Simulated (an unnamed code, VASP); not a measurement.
Two plane-wave programs on NiTeS

```
CELL_PARAMETERS angstrom
3.46420 0.00000 0.00000
-1.73210 3.00009 0.00000
0.00000 0.00000 32.00000
ATOMIC_POSITIONS crystal
Ni 0.00000 0.00000 0.50505
S 0.33333 0.66667 0.53921
Te 0.66667 0.33333 0.45574
```

The cell was built by a generator and needn't be a form met in nature.

Alike in both runs: functional PBE; dispersion D3(BJ); k mesh 15 × 15 × 1; occupations gaussian, width 0.1 eV; no spin polarisation.

The unnamed code relaxed the structure, and its values are those at the end. VASP's run is a single point on that final structure, the one shown.

|  | VASP | unnamed code |
| --- | --- | --- |
| version | VASP 6.6.1 | unnamed code |
| potentials or method | VASP PAW PBE potentials, release 64 (Ni, S, Te) | scalar-relativistic, plane waves, PAW |
| plane-wave cutoff (eV) | 520 | 420 |
| valence electrons in the cell | 22 | 40 |

The unnamed code gave:

| Quantity | Value |
| --- | --- |
| gap on the k mesh at the Fermi level (eV) | none |
| rms of the force components (eV/Å) | 0.001 |
| work function, face that differs most (eV) | 4.32 |

Problem. What did VASP give for the same quantities?

Solution. gap on the k mesh at the Fermi level (eV): none; rms of the force components (eV/Å): 0.009; work function, face that differs most (eV): 4.34.

A gap of «none» marks a metal or a gap that the smearing closes. The two sets of potentials don't hold the same shells in valence.

Caveats: the run has no spin polarisation. Spin polarisation is off, so any magnetic state and its effect on volume and gap are missing. With open d or f shells a metallic result of PBE can be an artefact of self-interaction; +U or a hybrid may open a gap.
